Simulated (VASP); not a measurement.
Input:

```
CELL_PARAMETERS angstrom
      1.49999    -2.59806     0.00000
      1.49999     2.59806     0.00000
      0.00000     0.00000     3.26753
ATOMIC_POSITIONS crystal
  Al 0.00000 0.00000 0.00000
  B  0.33333 0.66667 0.50000
  B  0.66667 0.33333 0.50000
```

Level of theory: PBEsol GGA, VASP's PBE PAW potentials (set 64) (plane waves; VASP). Numerical set-up: 520 eV cut-off, Gaussian smearing of 0.050 eV, potentials Al B.

Give the energies of bands 2 to 7 at the high-symmetry points, in eV from the Fermi level.

```csv
band,Γ,M,K,A,L,H
2,-5.27,-11.19,-10.01,-11.43,-9.62,-8.40
3,-1.64,-4.71,-9.45,-0.98,-7.00,-8.22
4,-1.64,-1.49,0.21,-0.98,-5.17,-5.30
5,-0.74,0.99,0.21,4.45,-4.02,-5.30
6,3.33,1.25,4.15,4.45,3.66,-1.68
7,3.33,3.25,4.15,6.39,4.73,8.88
```

It has no gap at this level: it comes out as a metal or semimetal.

The compound is AlB2 in the AlB2 type structure. It was relaxed first. The electron count is odd and the run is not spin-polarised, which forces a metal.
